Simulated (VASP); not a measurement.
All values below come from optB86b-vdW, VASP's PBE PAW potentials (set 64) (plane waves; VASP).

Input for VASP

### KPOINTS
```
Automatic mesh
0
Gamma
12 12 7
0 0 0
```

**POSCAR**
```
Mg
1.0
  1.6050000000  -2.7799420000   0.0000000000
  1.6050000000   2.7799420000   0.0000000000
  0.0000000000   0.0000000000   5.2100000000
Mg
2
Cart
  1.6050000000   0.9266491866   1.3025000000
  1.6050000000  -0.9266491866   3.9075000000
```

INCAR:
```
SYSTEM = Mg
PREC = Accurate; ENCUT = 520; LREAL = .False.
LASPH = .True.
EDIFF = 1E-6; NELM = 100; ALGO = Normal
ISMEAR = 1; SIGMA = 0.1
GGA = MK; LUSE_VDW = .True.; AGGAC = 0.0
PARAM1 = 0.1234; PARAM2 = 1.0
IBRION = 2; NSW = 60; ISIF = 3
EDIFFG = -0.01
LWAVE = .False.; LCHARG = .False.
```

POTCAR, in this order: Mg (PBE.64 set). Program: vasp_std.

The resulting files:

### OSZICAR
```
       N       E                     dE             d eps       ncg     rms          rms(c)
DAV:   1     0.255787632385E+01    0.25579E+01   -0.12705E+03   918   0.464E+02
DAV:   2    -0.138786699987E+00   -0.26967E+01   -0.24074E+01  1254   0.275E+01
DAV:   3    -0.160746138797E+00   -0.21959E-01   -0.21909E-01  1290   0.310E+00
DAV:   4    -0.160808892714E+00   -0.62754E-04   -0.62754E-04  1272   0.139E-01
DAV:   5    -0.160809097177E+00   -0.20446E-06   -0.20472E-06  1296   0.698E-03    0.928E-01
DAV:   6    -0.169186804935E+00   -0.83777E-02   -0.25388E-03  1146   0.467E-01    0.607E-01
DAV:   7    -0.174478509667E+00   -0.52917E-02   -0.83784E-03   984   0.932E-01    0.389E-02
DAV:   8    -0.174501239940E+00   -0.22730E-04   -0.33155E-05  1314   0.524E-02    0.884E-03
DAV:   9    -0.174504198303E+00   -0.29584E-05   -0.29478E-06  1170   0.184E-02    0.134E-03
DAV:  10    -0.174504322695E+00   -0.12439E-06   -0.10805E-07   756   0.330E-03
   1 F= -.17450432E+00 E0= -.17424372E+00  d E =-.174504E+00
       N       E                     dE             d eps       ncg     rms          rms(c)
DAV:   1    -0.179797348633E+00   -0.52932E-02   -0.18757E-02  1200   0.859E-01    0.463E-02
DAV:   2    -0.179815584674E+00   -0.18236E-04   -0.70677E-05  1080   0.623E-02    0.305E-02
DAV:   3    -0.179827488639E+00   -0.11904E-04   -0.21792E-05  1164   0.467E-02    0.142E-03
DAV:   4    -0.179826959526E+00    0.52911E-06   -0.70251E-08   780   0.239E-03
   2 F= -.17982696E+00 E0= -.17980338E+00  d E =-.532264E-02
       N       E                     dE             d eps       ncg     rms          rms(c)
DAV:   1    -0.180550365712E+00   -0.72288E-03   -0.46539E-03  1200   0.430E-01    0.211E-02
DAV:   2    -0.180555086300E+00   -0.47206E-05   -0.17339E-05  1062   0.311E-02    0.139E-02
DAV:   3    -0.180559079054E+00   -0.39928E-05   -0.53580E-06  1182   0.229E-02    0.702E-04
DAV:   4    -0.180558828558E+00    0.25050E-06   -0.16668E-08   558   0.117E-03
   3 F= -.18055883E+00 E0= -.18065786E+00  d E =-.605451E-02
       N       E                     dE             d eps       ncg     rms          rms(c)
DAV:   1    -0.180878766802E+00   -0.31969E-03   -0.12174E-03  1254   0.186E-01    0.106E-02
DAV:   2    -0.180880003707E+00   -0.12369E-05   -0.58500E-06  1044   0.187E-02    0.690E-03
DAV:   3    -0.180880442185E+00   -0.43848E-06   -0.11924E-06   900   0.930E-03
   4 F= -.18088044E+00 E0= -.18105197E+00  d E =-.321614E-03
       N       E                     dE             d eps       ncg     rms          rms(c)
DAV:   1    -0.180943542091E+00   -0.63538E-04   -0.43996E-04  1242   0.112E-01    0.756E-03
DAV:   2    -0.180943962822E+00   -0.42073E-06   -0.21443E-06  1026   0.113E-02
   5 F= -.18094396E+00 E0= -.18112799E+00  d E =-.385134E-03
```

File OUTCAR:
```
------------------------ aborting loop because EDIFF is reached ----------------------------------------
  FORCE on cell =-STRESS in cart. coord.  units (eV):
  Direction    XX          YY          ZZ          XY          YZ          ZX
  --------------------------------------------------------------------------------------
  Total        0.0175749      0.0175749      0.0098983      0.0000000     -0.0000000      0.0000000
  in kB        0.6241422      0.6241424      0.3515196      0.0000000     -0.0000000      0.0000000
  external PRESSURE =       0.5332681 kB  Pullay stress =       0.0000000 kB
  volume of cell :       45.11
      direct lattice vectors                 reciprocal lattice vectors
     1.598460428 -2.768615124 -0.000000000     0.312800987 -0.180595705  0.000000000
     1.598460428  2.768615124 -0.000000000     0.312800987  0.180595705 -0.000000000
     0.000000000  0.000000000  5.097134207     0.000000000  0.000000000  0.196188674
 POSITION                                       TOTAL-FORCE (eV/Angst)
 -----------------------------------------------------------------------------------
      1.59846      0.92287      1.27428        -0.000000     -0.000000      0.000000
      1.59846     -0.92287      3.82285         0.000000      0.000000      0.000000
 -----------------------------------------------------------------------------------
    total drift:                                0.000001     -0.000006      0.000001
  FREE ENERGIE OF THE ION-ELECTRON SYSTEM (eV)
  ---------------------------------------------------
  free  energy   TOTEN  =        -0.1809439628 eV

  energy  without entropy=       -0.1814960433  energy(sigma->0) =       -0.18112799

 reached required accuracy - stopping structural energy minimisation
```
(Selected blocks of OUTCAR.)

File CONTCAR:
```
Mg
   1.00000000000000
     1.5984604282298036   -2.7686151238222618   -0.0000000000000000
     1.5984604282298036    2.7686151238222618   -0.0000000000000000
     0.0000000000000000    0.0000000000000000    5.0971342072553245
  Mg
     2
Direct
     0.3333330000000032    0.6666669999999968    0.2500000000000000
     0.6666669999999968    0.3333330000000032    0.7500000000000000
```

### OUTCAR
```
 val. band max:        2.5837416678   @ k =   0.1667   0.1667   0.0000

 cond. band min:       2.7084384411   @ k =   0.2500   0.0833   0.0000


 Fermi energy:         2.6039323535

 k-point     1 :       0.0000    0.0000    0.0000
  band No.  band energies     occupation
      1      -4.2980      2.00000
      2       1.0892      2.00000
      3       1.6331      2.00000
      4      13.5511      0.00000
      5      13.5511      0.00000
      6      13.6434      0.00000

 k-point     2 :       0.0833    0.0000    0.0000
  band No.  band energies     occupation
      1      -4.1614      2.00000
      2       1.2136      2.00000
      3       1.7650      2.00000
      4      11.2827      0.00000
      5      12.3402      0.00000
      6      13.1873      0.00000

 k-point     3 :       0.1667    0.0000    0.0000
  band No.  band energies     occupation
      1      -3.7530      2.00000
      2       1.5869      2.00000
      3       2.1549      2.00000
      4       8.7645      0.00000
      5      11.3104      0.00000
      6      11.9763      0.00000

 k-point     4 :       0.2500    0.0000    0.0000
  band No.  band energies     occupation
      1      -3.0763      2.00000
      2       2.2097      2.00000
      3       2.7745     -0.03657
      4       6.4427      0.00000
      5      10.5107      0.00000
      6      10.7069      0.00000

 k-point     5 :       0.3333    0.0000    0.0000
  band No.  band energies     occupation
      1      -2.1371      2.00000
      2       3.0826     -0.00000
      3       3.3498     -0.00000
      4       4.6216      0.00000
      5       9.1188      0.00000
      6       9.3050      0.00000

 k-point     6 :       0.4167    0.0000    0.0000
  band No.  band energies     occupation
      1      -0.9440      2.00000
      2       2.1194      2.00000
      3       4.2037     -0.00000
      4       5.0547      0.00000
      5       7.2410      0.00000
      6       7.8018      0.00000
...
```

Energy and stress use the plane-wave basis of the starting cell.

The crystal is elemental Mg in the hcp structure, a metal: the space between the two band edges printed above comes from the finite k-mesh and isn't a band gap. This run relaxes it. The c axis shrinks much more than a, but only one k-mesh and smearing were run: in a metal the c/a ratio is sensitive to both, so this change of shape may come from them and isn't a converged prediction of the functional. Symmetry was kept, so distortions that lower it aren't found.
